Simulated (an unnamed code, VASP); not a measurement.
# CaAl2Si2O8 (glassy CaAl2Si2O8): VASP beside the unnamed code, part 2 of 2

One calculation is typed for both programs; each brings its own data sets. How far apart do they land? Of the first pair: The structure shown is the start of the unnamed-code relaxation below; VASP solves that cell, so the two are compared at the walk's first step.

VASP 6.6.1 and the unnamed code.

So far. Step 3 (VASP: single point, PBE, start cell, pair 1): The run ends at a pressure of 4.16 GPa, with forces up to 5.7 eV/Å.

### 4. Comparison

Known differences besides the potentials themselves: the cutoff is 420 eV in the unnamed code and 520 eV in VASP (PREC = Accurate, projectors in real space). Total energies have different zeros and are not compared.

Forces on 9 of the 130 atoms, those with the largest forces and the largest differences (eV/Å; atoms numbered as in POSCAR):

```csv
atom,"unnamed code x, y, z","VASP x, y, z"
Al3,"2.753, -2.494, -3.463","2.816, -2.493, -3.522"
O33,"-2.051, -5.215, 0.003","-2.060, -5.264, -0.002"
O44,"-2.607, -0.431, 0.261","-2.680, -0.469, 0.270"
O89,"-1.849, -1.452, -1.940","-1.926, -1.473, -2.013"
O90,"1.294, -1.536, 3.970","1.330, -1.559, 4.028"
O98,"0.907, 4.084, -2.062","0.936, 4.140, -2.086"
O109,"-1.511, 1.523, 4.183","-1.565, 1.528, 4.236"
Si120,"2.549, 1.094, 2.872","2.557, 1.104, 2.856"
Si122,"1.102, -3.696, 2.088","1.160, -3.721, 2.098"
```

The forces differ by 25 meV/Å r.m.s., which is 2.1 % of the r.m.s. force of 1.213 eV/Å (both taken over all components).

### 5. The unnamed code: relaxation, PBE

This run makes the geometry at which the two programs are then compared. The cell compared in this pair holds 1686.50 Å³, against 1705.93 Å³ for the pair before.

The structure compared here is the end of the unnamed-code relaxation.

This is the run of step 2 again, met here at its other cell.

### 6. VASP: single point, PBE, relaxed cell, pair 2

The same cell, functional, mesh and smearing now go to VASP, with its own data sets.

The input, INCAR:

```
SYSTEM = CaAl2Si2O8
PREC = Accurate
ENCUT = 600
EDIFF = 1E-06
NELM = 120
ISMEAR = 0
SIGMA = 0.05
LREAL = Auto
ALGO = Normal
GGA = PE
NBANDS = 464
LORBIT = 11
LWAVE = .FALSE.
LCHARG = .FALSE.
ISIF = 2
LASPH = .TRUE.
GGA_COMPAT = .FALSE.
EFERMI = MIDGAP
NCORE = 4
```

The input, POSCAR:

```
CaAl2Si2O8
1.0
   11.9190100000     -0.1409350000      0.1102640000
   -0.1409350000     12.0081180000      0.0343620000
    0.1102640000      0.0343620000     11.7861840000
Al Ca O Si
20 10 80 20
Direct
    0.0459500000      0.5906200000      0.9611600000
    0.7367000000      0.7973700000      0.4349500000
    0.2745600000      0.6907400000      0.6461500000
    0.3862500000      0.3441800000      0.3224300000
    0.0370600000      0.0823500000      0.8636900000
    0.0421000000      0.6856600000      0.7198100000
    0.9126200000      0.6031700000      0.1977500000
    0.2955700000      0.4375300000      0.7095100000
    0.9661200000      0.6751000000      0.4560800000
    0.3175200000      0.2341200000      0.5649700000
    0.0639300000      0.3587200000      0.8369100000
    0.1305900000      0.4654200000      0.5607500000
    0.0505600000      0.7953700000      0.0943800000
    0.9184400000      0.4748000000      0.6285000000
    0.4778300000      0.7168800000      0.9884800000
    0.7879900000      0.1409500000      0.3429100000
    0.9348200000      0.8960600000      0.5881300000
    0.9306900000      0.8486500000      0.8569800000
    0.3273700000      0.8695100000      0.1237300000
    0.7598900000      0.9621300000      0.9403000000
    0.4841700000      0.6726700000      0.2722800000
    0.7420000000      0.6450000000      0.8371300000
    0.0653400000      0.9749000000      0.3226200000
    0.5961000000      0.9275700000      0.1463100000
    0.5348200000      0.4349700000      0.0561900000
    0.2213600000      0.8565000000      0.8948800000
    0.3894600000      0.0302900000      0.3049400000
    0.3625900000      0.9411500000      0.6091900000
    0.5831500000      0.2788600000      0.5335400000
    0.7439800000      0.4524100000      0.3161900000
[... 94 atom lines left out ...]
    0.5500500000      0.9902700000      0.8399900000
    0.2769400000      0.5485200000      0.0671000000
    0.7608500000      0.2340100000      0.0045500000
    0.6057500000      0.0032300000      0.4895200000
    0.3051900000      0.3237500000      0.9440500000
    0.9606900000      0.3709800000      0.0904000000
```

The input, KPOINTS:

```
Automatic mesh
0
Gamma
1 1 1
0 0 0
```

The projector-augmented-wave data sets are Al, Ca_sv, O and Si (PBE family, release 64).

The run is started by

```sh
mpirun -np 16 vasp_gam
```

Numbers of over 12 decimals in the logs are rounded to 6 here.

Log:

```text
[... set-up lines as in an earlier step ...]
 entering main loop
       N       E                     dE             d eps       ncg     rms          rms(c)
DAV:   1     0.813278999668E+04    0.81328E+04   -0.45350E+05   936   0.174E+03
DAV:   2    -0.260307511260E+03   -0.83931E+04   -0.80491E+04  1136   0.433E+02
DAV:   3    -0.108285172119E+04   -0.82254E+03   -0.81646E+03  1112   0.146E+02
DAV:   4    -0.110980302809E+04   -0.26951E+02   -0.26818E+02  1184   0.259E+01
[...]
DAV:  17    -0.973349988374E+03   -0.73438E-05   -0.17434E-04  1216   0.300E-02    0.217E-02
DAV:  18    -0.973349987630E+03    0.74346E-06   -0.72413E-05  1128   0.148E-02    0.130E-02
DAV:  19    -0.973349987917E+03   -0.28720E-06   -0.93476E-06  1088   0.541E-03
   1 F= -.97334999E+03 E0= -.97334999E+03  d E =0.000000E+00
```

OUTCAR, selected parts (step 6):

```text
  Total       -0.1642122     -0.5626717     -0.6860763      0.2943564     -0.1092257      0.2993508
  in kB       -0.1560017     -0.5345386     -0.6517731      0.2796388     -0.1037645      0.2843836
  external PRESSURE =      -0.4474378 kB  Pullay stress =       0.0000000 kB

  FREE ENERGIE OF THE ION-ELECTRON SYSTEM (eV)
  ---------------------------------------------------
  free  energy   TOTEN  =      -973.3499879174 eV

  energy  without entropy=     -973.3499879174  energy(sigma->0) =     -973.34998792

[... 1 part as in an earlier step ...]

[... 2 further parts left out ...]
[key lines of the parts left out:]
E-fermi :   4.2923
```

The run ends at a pressure of -0.04 GPa, with forces up to 0.088 eV/Å.

### 7. Differences

What differs besides the data sets and the points named for the pairs above, as far as they apply: the cutoff is 420 eV in the unnamed code and 600 eV in VASP (PREC = Accurate, projectors in real space). Total energies have different zeros and are not compared.

The two programs side by side:

```csv
quantity,unnamed code,VASP,difference
pressure (GPa),0.03,-0.04,+0.07
gap on the k mesh (eV),3.886,3.877,+0.009
```

Forces on 9 of the 130 atoms, those with the largest forces and the largest differences (eV/Å; atoms numbered as in POSCAR):

```csv
atom,"unnamed code x, y, z","VASP x, y, z"
O55,"0.012, 0.019, -0.006","0.051, 0.059, -0.040"
O57,"0.012, 0.001, 0.007","0.059, 0.013, 0.023"
O80,"-0.001, -0.004, 0.007","0.015, 0.008, -0.062"
O88,"0.022, -0.003, -0.005","0.074, -0.006, 0.006"
O89,"0.007, 0.010, 0.010","-0.039, 0.011, -0.039"
O96,"0.010, -0.012, -0.007","0.024, -0.046, -0.046"
O107,"0.007, 0.007, -0.004","0.003, -0.077, -0.031"
Si111,"-0.029, 0.011, -0.005","-0.063, 0.033, 0.025"
Si112,"0.008, 0.005, 0.001","0.072, -0.001, 0.011"
```

The forces differ by 21 meV/Å r.m.s., which is 91.1 % of the r.m.s. force of 0.023 eV/Å (both taken over all components). A gap on the mesh is an upper bound, since the band edges may lie between its points.

### 8. What came out

- r.m.s. force difference (single point, PBE, start cell, pair 1): 2.1 % of the r.m.s. force
- r.m.s. force difference (single point, PBE, relaxed cell, pair 2): 21 meV/Å

The r.m.s. force difference is 21 meV/Å (single point, PBE, relaxed cell, pair 2), beyond the 12 meV/Å picked in this series as the mark of a large difference. What causes the difference of the single point, PBE, relaxed cell, pair 2 pair stays open here. How closely two codes agree says nothing of how well the functional describes the real material.

[Lines on the potential files, build, host, timing and source positions are cut from VASP's logs without a mark.]

[Logs are printed without paths, hosts, clocks, repeated set-up lines and the standing remarks that a program may print on its own settings, such as how far it seeks lower states.]

[Hosts, paths, dates, database ids (printed as entryN), source tags and the programs' standing remarks are cut or masked in the printed files.]

[VASP runs that did not converge can be left out without a line of their own.]
